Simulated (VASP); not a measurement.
```yaml
crystal:
  lattice:
    - [1.80010, -3.11787, 0.00000]
    - [1.80010, 3.11787, 0.00000]
    - [0.00000, 0.00000, 5.45061]
  atoms:
    - { symbol: Mn, position: [0.00000, 0.00000, 0.50000], spin: 2.9 }
    - { symbol: Mn, position: [0.00000, 0.00000, 0.00000], spin: 2.9 }
    - { symbol: As, position: [0.33333, 0.66667, 0.25000], spin: -0.1 }
    - { symbol: As, position: [0.66667, 0.33333, 0.75000], spin: -0.1 }
```

Level of theory: revTPSS meta-GGA, VASP's PBE PAW potentials (set 64) (plane waves; VASP). Numerical set-up: 520 eV cut-off, 11×11×7 Γ-centred mesh, tetrahedra with Blöchl corrections, potentials Mn_pv As.

Give the spin-up energies of bands 11 to 24 at the high-symmetry points, in eV from the Fermi level.

```tsv
band	Γ	M	K	A	L	H
11	-4.56	-4.47	-5.56	-3.81	-3.84	-5.10
12	-3.83	-4.32	-4.17	-3.81	-3.84	-5.10
13	-3.20	-3.93	-4.17	-3.81	-3.75	-3.82
14	-3.20	-3.76	-2.92	-3.81	-3.75	-3.82
15	-2.87	-2.49	-2.81	-2.70	-2.65	-2.72
16	-2.87	-2.35	-2.31	-2.70	-2.65	-2.72
17	-1.77	-2.25	-2.31	-2.70	-2.36	-2.27
18	-1.77	-2.20	-2.03	-2.70	-2.36	-2.27
19	-0.25	-2.15	-2.03	-0.84	-1.99	-1.49
20	0.70	-1.82	-1.68	-0.84	-1.99	-1.49
21	0.70	-1.62	-0.39	2.44	0.64	-1.37
22	1.87	-0.13	-0.39	2.44	0.64	-1.37
23	3.33	1.44	0.57	2.44	1.81	3.22
24	3.33	3.73	0.57	2.44	1.81	3.22
```

Give the spin-down energies of bands 11 to 24 at the high-symmetry points, in eV from the Fermi level.

```
band      Γ      M      K      A      L      H
----  -----  -----  -----  -----  -----  -----
11    -3.30  -3.67  -4.86  -2.34  -2.75  -4.77
12    -1.48  -3.55  -3.38  -2.34  -2.75  -4.77
13    -0.39  -3.12  -3.38  -2.34  -2.58  -2.48
14    -0.39  -2.30  -2.83  -2.34  -2.58  -2.48
15    -0.17  -1.72  -0.27   0.28  -0.25   0.35
16    -0.17   0.59   0.61   0.28  -0.25   0.35
17     0.65   0.69   0.61   0.28   0.90   0.45
18     0.65   0.74   1.03   0.28   0.90   0.45
19     1.35   0.76   1.04   0.87   1.05   1.20
20     1.35   1.45   1.04   0.87   1.05   1.20
21     1.71   1.48   1.88   3.53   2.26   1.58
22     2.81   2.28   1.88   3.53   2.26   1.58
23     3.97   3.66   2.69   3.53   3.45   4.47
24     4.81   4.99   2.69   3.53   3.45   4.47
```

It has no gap at this level: it comes out as a metal or semimetal.

The compound is MnAs in the NiAs type structure. It was relaxed first, which changed the volume by -10 %.
